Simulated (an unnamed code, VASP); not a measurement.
# TePtS (1T-PtSTe, 1 layer): VASP beside the unnamed code, part 2 of 2

Wanted: the spread between two codes on one cell, functional and k mesh. Of the first pair: The structure shown is the start of the unnamed-code relaxation below; VASP solves that cell, so the two are compared at the walk's first step.

VASP 6.6.1 and the unnamed code.

So far: The starting structure; the unnamed code: relaxation, PBE; VASP: single point, PBE, start cell, pair 1.

## Step 3: VASP: single point, PBE, start cell, pair 1 (continued)

Level of this step: PBE; plane waves and PAW (Te, Pt, S) (VASP).

Numbers of over 12 decimals in the logs are rounded to 6 here.

Parts of OUTCAR (step 3):

```text
ion  position               nearest neighbor table
   1  0.667  0.333  0.433-   2 2.62   2 2.62   2 2.62   3 3.20   3 3.20   3 3.20
   2  0.000  0.000  0.516-   3 2.37   3 2.37   3 2.37   1 2.62   1 2.62   1 2.62
   3  0.333  0.667  0.567-   2 2.37   2 2.37   2 2.37   1 3.20   1 3.20   1 3.20

  LATTYP: Found a hexagonal cell.
 ALAT       =     3.7950000000
 C/A-ratio  =     4.5687159420

 Subroutine GETGRP returns: Found  6 space group operations
 (whereof  6 operations were pure point group operations)

The static configuration has the point symmetry C_3v.

 Found     19 irreducible k-points:

   k-points           NKPTS =     19   k-points in BZ     NKDIM =     19   number of bands    NBANDS=     17

   dimension x,y,z NGX =    28 NGY =   28 NGZ =  120
   dimension x,y,z NGXF=    56 NGYF=   56 NGZF=  240

   ENCUT  =  400.0 eV  29.40 Ry    5.42 a.u.   6.19  6.19 28.27*2*pi/ulx,y,z

   NELECT =      22.0000    total number of electrons

 k-points in reciprocal lattice and weights: Automatic mesh
   0.00000000  0.00000000  0.00000000       0.007
   0.08333333  0.00000000  0.00000000       0.042
   0.16666667 -0.00000000  0.00000000       0.042
   0.25000000  0.00000000  0.00000000       0.042
   0.33333333  0.00000000  0.00000000       0.042
   0.41666667  0.00000000  0.00000000       0.042
   0.50000000  0.00000000  0.00000000       0.021
   0.08333333  0.08333333  0.00000000       0.042
   0.16666667  0.08333333  0.00000000       0.083
[...]
0.33333333  0.25000000  0.00000000       0.083
   0.33333333  0.33333333  0.00000000       0.014

 dipolmoment           0.000000      0.000000      0.104645 electrons x Angstroem

 average (electrostatic) potential at core
       1 -96.2584       2 -76.1642       3 -93.2265

 E-fermi :  -1.0900

 k-point     1 :       0.0000    0.0000    0.0000
  band No.  band energies     occupation
    ...
      7      -5.0731      2.00000
      8      -3.5071      2.00000
      9      -1.8587      2.00000
     10      -1.7475      2.00000
     11      -1.7475      2.00000
     12       1.3476      0.00000
     13       1.3476      0.00000
     14       2.0778      0.00000
     15       3.2669      0.00000
     16       3.8980      0.00000
    ...

 k-point     2 :       0.0833    0.0000    0.0000
  band No.  band energies     occupation
    ...
      7      -5.1244      2.00000
      8      -3.5439      2.00000
      9      -2.2633      2.00000
     10      -1.7986      2.00000
     11      -1.5435      1.99977
     12       0.8321      0.00000
     13       1.2019      0.00000
     14       2.2908      0.00000
     15       3.4989      0.00000
     16       4.0353      0.00000
    ...

 k-point     3 :       0.1667   -0.0000    0.0000
  band No.  band energies     occupation
    ...
      7      -5.2444      2.00000
      8      -3.8252      2.00000
      9      -2.6398      2.00000
     10      -2.0154      2.00000
     11      -1.3863      1.99468
     12      -0.0724      0.00000
     13       0.9620      0.00000
     14       2.7014      0.00000
     15       3.7306      0.00000
     16       4.2400      0.00000
    ...

  Total        4.0104680      4.0104670      3.1652118      0.0000000      0.0000000     -0.0000000
  in kB       29.7129356     29.7129282     23.4505638      0.0000000      0.0000000     -0.0000000
  external PRESSURE =      27.6254758 kB  Pullay stress =       0.0000000 kB

  energy-cutoff  :      400.00
  volume of cell :      216.25
      direct lattice vectors                 reciprocal lattice vectors
     3.795000000  0.000000000  0.000000000     0.263504611  0.152134477  0.000000000
    -1.897500000  3.286566000  0.000000000     0.000000000  0.304268954  0.000000000
     0.000000000  0.000000000 17.338277000     0.000000000  0.000000000  0.057675858

 POSITION                                       TOTAL-FORCE (eV/Angst)
 -----------------------------------------------------------------------------------
      1.89750      1.09552      7.50000        -0.000000     -0.000000     -0.553919
      0.00000      0.00000      8.94385        -0.000000      0.000000     -2.109620
     -0.00000      2.19104      9.83828         0.000000      0.000000      2.663539
 -----------------------------------------------------------------------------------
    total drift:                               -0.000000      0.000002      0.000023

  FREE ENERGIE OF THE ION-ELECTRON SYSTEM (eV)
  ---------------------------------------------------
  free  energy   TOTEN  =       -13.8011496164 eV

  energy  without entropy=      -13.7987223285  energy(sigma->0) =      -13.79993597

 vacuum level on the upper side and lower side of the slab         4.538         3.020

 total charge
# of ion       s       p       d       tot
------------------------------------------
    1        1.395   1.930   0.065   3.390
    2        0.701   0.779   8.076   9.556
    3        1.350   2.296   0.000   3.646
--------------------------------------------------
tot          3.446   5.004   8.141  16.591

[... 3 further parts left out ...]
```

## Step 4: Differences

Known differences besides the potentials themselves: the data sets hold 40 valence electrons in the unnamed code (on its default PAW (the set named soft_2) files) and 22 in VASP; the cutoff is 420 eV in the unnamed code and 400 eV in VASP. Total energies have different zeros and are not compared.

Forces (eV/Å; atoms numbered as in POSCAR):

| atom | unnamed code x, y, z | VASP x, y, z |
| --- | --- | --- |
| Te1 | 0.000, 0.000, -0.592 | 0.000, 0.000, -0.554 |
| Pt2 | 0.000, 0.000, -2.099 | 0.000, 0.000, -2.110 |
| S3 | 0.000, 0.000, 2.691 | 0.000, 0.000, 2.664 |

The forces differ by 16 meV/Å r.m.s., which is 1.4 % of the r.m.s. force of 1.148 eV/Å (both taken over all components). Where the cell holds vacuum, a pressure given here is an average over it and none of the material.

## Step 5: unnamed code: relaxation, PBE

This run makes the geometry at which the two programs are then compared.

The structure compared here is the end of the unnamed-code relaxation.

This is the run of step 2 again, met here at its other cell.

## Step 6: VASP: single point, PBE, cell relaxed in part, pair 2

The same cell, functional, mesh and smearing now go to VASP, with its own data sets.

Input file INCAR:

```
SYSTEM = TePtS
PREC = Accurate
ENCUT = 500
EDIFF = 1E-06
NELM = 120
ISMEAR = -1
SIGMA = 0.05
LREAL = .FALSE.
ALGO = Normal
GGA = PE
NBANDS = 17
LASPH = .TRUE.
LORBIT = 11
LWAVE = .FALSE.
LCHARG = .FALSE.
ISIF = 2
LDIPOL = .TRUE.
IDIPOL = 3
DIPOL = 0.5 0.5 0.505
LVHAR = .TRUE.
GGA_COMPAT = .FALSE.
EFERMI = MIDGAP
NELMDL = -8
```

Input file POSCAR:

```
TePtS
1.0
    3.8107711289      0.0000000000      0.0000000000
   -1.9053855644      3.3002246056      0.0000000000
    0.0000000000      0.0000000000     17.3382765599
Te Pt S
1 1 1
Direct
    0.6666666667      0.3333333333      0.4272599779
    0.0000000000      0.0000000000      0.5100558312
    0.3333333333      0.6666666667      0.5785283891
```

Input file KPOINTS:

```
Automatic mesh
0
Gamma
12 12 1
0 0 0
```

PAW data sets: Te, Pt and S (PBE family, release 64).

The run is started by

```bash
$ mpirun -np 1 vasp_std
```

Log:

```text
[... set-up lines as in an earlier step ...]
 entering main loop
       N       E                     dE             d eps       ncg     rms          rms(c)
DAV:   1     0.147665675335E+03    0.14767E+03   -0.75623E+03   646   0.940E+02
DAV:   2    -0.144987347131E+01   -0.14912E+03   -0.14229E+03   906   0.174E+02
DAV:   3    -0.149485964487E+02   -0.13499E+02   -0.13387E+02   780   0.615E+01
DAV:   4    -0.152476654675E+02   -0.29907E+00   -0.29877E+00   961   0.103E+01
[...]
DAV:  23    -0.142000265526E+02   -0.70576E-05   -0.51507E-07   620   0.234E-03    0.793E-04
DAV:  24    -0.142000277656E+02   -0.12129E-05   -0.83889E-08   674   0.101E-03    0.560E-04
DAV:  25    -0.142000282109E+02   -0.44539E-06   -0.11839E-08   676   0.502E-04
   1 F= -.14200028E+02 E0= -.14200020E+02  d E =-.162150E-04
```

From OUTCAR (step 6):

```text
  Total       -0.1394459     -0.1394459     -0.0999039     -0.0000000     -0.0000000      0.0000000
  in kB       -1.0245995     -1.0245995     -0.7340586     -0.0000000     -0.0000000      0.0000000
  external PRESSURE =      -0.9277525 kB  Pullay stress =       0.0000000 kB

 POSITION                                       TOTAL-FORCE (eV/Angst)
 -----------------------------------------------------------------------------------
      1.90539      1.10007      7.40795        -0.000000      0.000000      0.034584
      0.00000      0.00000      8.84349        -0.000000     -0.000000     -0.006167
     -0.00000      2.20015     10.03069         0.000000     -0.000000     -0.028417
 -----------------------------------------------------------------------------------
    total drift:                               -0.000000     -0.000000     -0.000573

  FREE ENERGIE OF THE ION-ELECTRON SYSTEM (eV)
  ---------------------------------------------------
  free  energy   TOTEN  =       -14.2000282109 eV

  energy  without entropy=      -14.2000119960  energy(sigma->0) =      -14.20002010

[... 1 part as in an earlier step ...]

[... 2 further parts left out ...]
[key lines of the parts left out:]
E-fermi :  -1.3083
```

## Step 7: Differences

What differs besides the data sets and the points named for the pairs above, as far as they apply: the data sets hold 40 valence electrons in the unnamed code (on its default PAW (the set named soft_2) files) and 22 in VASP; the cutoff is 420 eV in the unnamed code and 500 eV in VASP; the unnamed code's pressure holds a Pulay correction, VASP's none. Total energies have different zeros and are not compared.

Compared:

```
              quantity  unnamed  VASP  difference
        pressure (GPa)    0.00  -0.09       +0.09
gap on the k mesh (eV)   0.910  0.915      -0.005
```

The largest component of a force difference here is 33 meV/Å. A gap on the mesh is an upper bound, since the band edges may lie between its points; neither run holds spin-orbit coupling, which can move the band edges of a compound of Pt. Where the cell holds vacuum, a pressure given here is an average over it and none of the material.

## Step 8: Summary of results

| Property | Result |
| --- | --- |
| r.m.s. force difference (single point, PBE, start cell, pair 1) | 1.4 % of the r.m.s. force |
| r.m.s. force difference (single point, PBE, cell relaxed in part, pair 2) | 15 meV/Å |

What this shows: The r.m.s. force difference is 15 meV/Å (single point, PBE, cell relaxed in part, pair 2), beyond the 12 meV/Å picked in this series as the mark of a large difference. The data sets hold unlike numbers of valence electrons (40 in the unnamed code and 22 in VASP), so part of the differences may come from the potentials. What causes the difference of the single point, PBE, cell relaxed in part, pair 2 pair stays open here. Such differences can come from data sets, numerical settings and the points named under the comparisons, not from the functional's error against experiment.

[Lines on the potential files, build, host, timing and source positions are cut from VASP's logs without a mark.]

[Logs are printed without paths, hosts, clocks, repeated set-up lines and the standing remarks that a program may print on its own settings, such as how far it seeks lower states.]

[Hosts, paths, dates, database ids (printed as entryN), source tags and the programs' standing remarks are cut or masked in the printed files.]

[VASP runs that did not converge can be left out without a line of their own.]
